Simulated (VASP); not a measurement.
Level of theory: PBEsol GGA, VASP's PBE PAW potentials (set 64) (plane waves; VASP).

VASP input:

File POSCAR:
```
Cu3Au
1
    3.7127933687    -0.0000000000    -0.0000000000
   -0.0000000000     3.7127933687    -0.0000000000
   -0.0000000000    -0.0000000000     3.7127933687
Cu Au
3 1
Direct
  0.0000000000   0.5000000000   0.5000000000
  0.5000000000   0.0000000000   0.5000000000
  0.5000000000   0.5000000000   0.0000000000
  0.0000000000   0.0000000000   0.0000000000
```

### INCAR
```
# general
SYSTEM   =  Cu3Au
PREC     =  Accurate
ENCUT    =  480
LREAL    =  F
LASPH    =  T

# electronic loop
EDIFF    =  1E-6
NELM     =  100
ALGO     =  Normal
LMAXMIX  =  6

# smearing
ISMEAR   =  1
SIGMA    =  0.1

# functional
GGA      =  PS

# ions
IBRION   =  2
NSW      =  60
ISIF     =  3
EDIFFG   =  -0.02

# output
LWAVE    =  F
LCHARG   =  F
```

### KPOINTS
```
Automatic mesh
0
Gamma
8 8 8
0 0 0
```

POTCAR, in this order: Cu Au (PBE.64 set). Program: vasp_std.

Output

File OSZICAR:
```
       N       E                     dE             d eps       ncg     rms          rms(c)
DAV:   1     0.344202920658E+03    0.34420E+03   -0.19752E+04  1876   0.258E+03
DAV:   2     0.128485025483E+02   -0.33135E+03   -0.32277E+03  1832   0.433E+02
DAV:   3    -0.192718019940E+02   -0.32120E+02   -0.30789E+02  2360   0.171E+02
DAV:   4    -0.202884840454E+02   -0.10167E+01   -0.10102E+01  2546   0.344E+01
DAV:   5    -0.202996674407E+02   -0.11183E-01   -0.11177E-01  2678   0.316E+00    0.175E+01
DAV:   6    -0.184506769774E+02    0.18490E+01   -0.33032E+01  2086   0.131E+02    0.806E+00
DAV:   7    -0.170661081813E+02    0.13846E+01   -0.85082E+00  2266   0.958E+01    0.521E+00
DAV:   8    -0.170629838236E+02    0.31244E-02   -0.57282E-01  2528   0.875E+00    0.347E+00
DAV:   9    -0.170673344181E+02   -0.43506E-02   -0.37798E-01  2796   0.147E+01    0.219E+00
DAV:  10    -0.170300057903E+02    0.37329E-01   -0.17900E-01  2952   0.115E+01    0.168E-01
DAV:  11    -0.170311675949E+02   -0.11618E-02   -0.16020E-02  2550   0.137E+00    0.242E-01
DAV:  12    -0.170309842559E+02    0.18334E-03   -0.36453E-04  2794   0.260E-01    0.945E-02
DAV:  13    -0.170309388293E+02    0.45427E-04   -0.23599E-04  2732   0.173E-01    0.140E-02
DAV:  14    -0.170309394657E+02   -0.63639E-06   -0.16854E-05  1972   0.469E-02    0.106E-02
DAV:  15    -0.170309395000E+02   -0.34325E-07   -0.25779E-07  1010   0.107E-02
   1 F= -.17030939E+02 E0= -.17030101E+02  d E =-.170309E+02
       N       E                     dE             d eps       ncg     rms          rms(c)
DAV:   1    -0.170694726053E+02   -0.38533E-01   -0.62963E-01  2026   0.149E+01    0.156E+00
DAV:   2    -0.170438045154E+02    0.25668E-01   -0.31487E-01  1954   0.135E+01    0.682E-01
DAV:   3    -0.170319743232E+02    0.11830E-01   -0.72958E-02  2058   0.768E+00    0.343E-01
DAV:   4    -0.170311884304E+02    0.78589E-03   -0.29991E-03  2752   0.101E+00    0.238E-01
DAV:   5    -0.170308236917E+02    0.36474E-03   -0.15420E-03  2872   0.937E-01    0.926E-02
DAV:   6    -0.170307422440E+02    0.81448E-04   -0.28854E-04  2806   0.311E-01    0.361E-02
DAV:   7    -0.170307369826E+02    0.52614E-05   -0.83157E-05  2806   0.134E-01    0.790E-03
DAV:   8    -0.170307373253E+02   -0.34277E-06   -0.77966E-06  1888   0.323E-02
   2 F= -.17030737E+02 E0= -.17029973E+02  d E =0.202175E-03
       N       E                     dE             d eps       ncg     rms          rms(c)
DAV:   1    -0.170455885409E+02   -0.14852E-01   -0.22969E-01  2016   0.893E+00    0.965E-01
DAV:   2    -0.170365112395E+02    0.90773E-02   -0.12285E-01  1978   0.837E+00    0.440E-01
DAV:   3    -0.170315646809E+02    0.49466E-02   -0.29015E-02  2038   0.496E+00    0.200E-01
DAV:   4    -0.170313318246E+02    0.23286E-03   -0.12215E-03  2772   0.565E-01    0.147E-01
DAV:   5    -0.170312018356E+02    0.12999E-03   -0.59061E-04  2862   0.577E-01    0.543E-02
DAV:   6    -0.170311698070E+02    0.32029E-04   -0.10316E-04  2788   0.187E-01    0.243E-02
DAV:   7    -0.170311662887E+02    0.35183E-05   -0.32644E-05  2776   0.854E-02    0.430E-03
DAV:   8    -0.170311659259E+02    0.36281E-06   -0.27960E-06  1280   0.187E-02
   3 F= -.17031166E+02 E0= -.17030357E+02  d E =-.226426E-03
```

### OUTCAR
```
------------------------ aborting loop because EDIFF is reached ----------------------------------------
  FORCE on cell =-STRESS in cart. coord.  units (eV):
  Direction    XX          YY          ZZ          XY          YZ          ZX
  --------------------------------------------------------------------------------------
  Total        0.0029295      0.0029295      0.0029295     -0.0000000      0.0000000      0.0000000
  in kB        0.0914582      0.0914582      0.0914582     -0.0000000      0.0000000      0.0000000
  external PRESSURE =       0.0914582 kB  Pullay stress =       0.0000000 kB
  volume of cell :       51.32
      direct lattice vectors                 reciprocal lattice vectors
     3.716149822 -0.000000000  0.000000000     0.269095717 -0.000000000  0.000000000
     0.000000000  3.716149822  0.000000000     0.000000000  0.269095717 -0.000000000
    -0.000000000  0.000000000  3.716149822    -0.000000000 -0.000000000  0.269095717
  FREE ENERGIE OF THE ION-ELECTRON SYSTEM (eV)
  ---------------------------------------------------
  free  energy   TOTEN  =       -17.0311659259 eV

  energy  without entropy=      -17.0287402908  energy(sigma->0) =      -17.03035738

 reached required accuracy - stopping structural energy minimisation
```
(Selected blocks of OUTCAR.)

File CONTCAR:
```
Cu3Au
   1.00000000000000
     3.7161498224551566   -0.0000000000000000    0.0000000000000000
     0.0000000000000000    3.7161498224551566    0.0000000000000000
    -0.0000000000000000    0.0000000000000000    3.7161498224551566
  Cu              Au
     3     1
Direct
     0.0000000000000000    0.5000000000000000    0.5000000000000000
     0.5000000000000000    0.0000000000000000    0.5000000000000000
     0.5000000000000000    0.5000000000000000    0.0000000000000000
     0.0000000000000000    0.0000000000000000    0.0000000000000000
```

File OUTCAR:
```
 val. band max:        8.5179413973   @ k =   0.2500   0.2500   0.0000

 cond. band min:       8.5491155342   @ k =   0.3750   0.3750   0.2500


 Fermi energy:         8.5189321601

 k-point     1 :       0.0000    0.0000    0.0000
  band No.  band energies     occupation
      1      -1.4687      2.00000
      2       1.8567      2.00000
      3       1.8567      2.00000
      4       2.7182      2.00000
      5       2.7182      2.00000
      6       2.7182      2.00000
      7       3.7345      2.00000
      8       5.2443      2.00000
      9       5.2443      2.00000
     10       5.2443      2.00000
     11       6.1471      2.00000
     12       6.1471      2.00000
     13       6.7527      2.00000
     14       6.8028      2.00000
     15       6.8028      2.00000
     16       6.8992      2.00000
     17       6.8992      2.00000
     18       6.8992      2.00000
     19       7.0655      2.00000
     20       7.0655      2.00000
     21       7.0655      2.00000
     22       9.6251     -0.00000
     23       9.6251     -0.00000
     24       9.6251     -0.00000
     25      14.5690      0.00000
     26      16.1817      0.00000

 k-point     2 :       0.1250    0.0000    0.0000
  band No.  band energies     occupation
      1      -1.2770      2.00000
      2       1.9294      2.00000
      3       1.9493      2.00000
      4       2.7582      2.00000
      5       2.7660      2.00000
      6       2.7660      2.00000
      7       3.7813      2.00000
      8       5.1914      2.00000
      9       5.2824      2.00000
     10       5.2824      2.00000
     11       6.0809      2.00000
     12       6.1704      2.00000
     13       6.5946      2.00000
     14       6.5946      2.00000
     15       6.6928      2.00000
     16       6.7182      2.00000
     17       6.7616      2.00000
     18       6.8791      2.00000
     19       6.8791      2.00000
     20       6.8993      2.00000
     21       7.0650      2.00000
     22       8.6294     -0.06572
...
```

Unless said otherwise, spin-orbit coupling is left out, though it shifts the bands of the heavy elements here.

The compound is Cu3Au in the L1_2 structure. This run relaxes it. Symmetry was kept, so distortions that lower it aren't found. The start is the result of an earlier pass.
